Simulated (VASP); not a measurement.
All values below come from PBEsol GGA, VASP's PBE PAW potentials (set 64) (plane waves; VASP).

Input for VASP

**KPOINTS**
```
Automatic mesh
0
Gamma
12 12 12
0 0 0
```

File POSCAR:
```
InAs
1
    0.0000000000     3.0143294050     3.0143294050
    3.0143294050     0.0000000000     3.0143294050
    3.0143294050     3.0143294050     0.0000000000
In As
1 1
Direct
  0.0000000000   0.0000000000   0.0000000000
  0.2500000000   0.2500000000   0.2500000000
```

INCAR:
```
! general
SYSTEM =InAs
PREC   =Accurate
ENCUT  =400
LREAL  =.False.
LASPH  =.True.

! electronic loop
EDIFF  =1E-7
NELM   =100
ALGO   =Normal
LMAXMIX=4

! smearing
ISMEAR =0
SIGMA  =0.05

! functional
GGA    =PS

! ions
ISIF   =2

! output
LWAVE  =.True.
LCHARG =.False.
LORBIT =11
```

**KPOINTS_OPT**
```
k-points along high-symmetry lines
16
Line-mode
Reciprocal
  0.000000   0.000000   0.000000 ! GAMMA
 -0.500000  -0.500000   0.000000 ! X

 -0.500000  -0.500000   0.000000 ! X
 -0.375000  -0.375000   0.250000 ! U

 -0.375000   0.000000   0.375000 ! K
  0.000000   0.000000   0.000000 ! GAMMA

  0.000000   0.000000   0.000000 ! GAMMA
  0.000000   0.000000   0.500000 ! L

  0.000000   0.000000   0.500000 ! L
 -0.500000  -0.250000   0.250000 ! W

 -0.500000  -0.250000   0.250000 ! W
 -0.500000  -0.500000   0.000000 ! X
```

POTCAR, in this order: In_d As (PBE.64 set). Program: vasp_std.

What VASP printed:

### OSZICAR
```
       N       E                     dE             d eps       ncg     rms          rms(c)
DAV:   1     0.103633500951E+03    0.10363E+03   -0.73757E+03  1882   0.125E+03
DAV:   2    -0.148564166213E+01   -0.10512E+03   -0.10212E+03  1932   0.291E+02
DAV:   3    -0.859747088592E+01   -0.71118E+01   -0.70595E+01  2457   0.845E+01
DAV:   4    -0.877452368802E+01   -0.17705E+00   -0.17697E+00  2156   0.152E+01
DAV:   5    -0.878156773691E+01   -0.70440E-02   -0.70438E-02  2642   0.259E+00    0.453E+00
DAV:   6    -0.851457594012E+01    0.26699E+00   -0.46281E-01  2831   0.140E+01    0.251E+00
DAV:   7    -0.848198739206E+01    0.32589E-01   -0.13584E-01  2634   0.413E+00    0.682E-01
DAV:   8    -0.848028495672E+01    0.17024E-02   -0.13807E-02  2322   0.172E+00    0.230E-01
DAV:   9    -0.848051819866E+01   -0.23324E-03   -0.11233E-03  2336   0.410E-01    0.122E-01
DAV:  10    -0.848056535278E+01   -0.47154E-04   -0.13073E-04  2864   0.164E-01    0.810E-02
DAV:  11    -0.848057914820E+01   -0.13795E-04   -0.54846E-05  2042   0.114E-01    0.546E-02
DAV:  12    -0.848057926731E+01   -0.11910E-06   -0.65030E-06  1997   0.205E-02    0.109E-02
DAV:  13    -0.848057928220E+01   -0.14888E-07   -0.13064E-06  2345   0.689E-03    0.706E-03
DAV:  14    -0.848057924030E+01    0.41898E-07   -0.77489E-08  1464   0.308E-03
   1 F= -.84805792E+01 E0= -.84805558E+01  d E =-.469566E-04
       N       E                     dE             ncg
       N       E                     dE             ncg
```

OUTCAR:
```
------------------------ aborting loop because EDIFF is reached ----------------------------------------
  FORCE on cell =-STRESS in cart. coord.  units (eV):
  Direction    XX          YY          ZZ          XY          YZ          ZX
  --------------------------------------------------------------------------------------
  Total        0.6176777      0.6176777      0.6176777      0.0000000     -0.0000000     -0.0000000
  in kB       18.0663470     18.0663470     18.0663470      0.0000000     -0.0000000     -0.0000000
  external PRESSURE =      18.0663470 kB  Pullay stress =       0.0000000 kB
  volume of cell :       54.78
      direct lattice vectors                 reciprocal lattice vectors
     0.000000000  3.014329405  3.014329405    -0.165874373  0.165874373  0.165874373
     3.014329405  0.000000000  3.014329405     0.165874373 -0.165874373  0.165874373
     3.014329405  3.014329405  0.000000000     0.165874373  0.165874373 -0.165874373
  FREE ENERGIE OF THE ION-ELECTRON SYSTEM (eV)
  ---------------------------------------------------
  free  energy   TOTEN  =        -8.4805792403 eV

  energy  without entropy=       -8.4805322837  energy(sigma->0) =       -8.48055576

 total charge

# of ion       s       p       d       tot
------------------------------------------
    1        0.850   0.747   9.890  11.487
    2        1.223   1.568   0.023   2.813
--------------------------------------------------
tot          2.072   2.315   9.913  14.300
```
(Selected blocks of OUTCAR.)

The compound is InAs in the zinc blende structure. This cell is one point of a volume scan, at 0.97 of the reference volume.
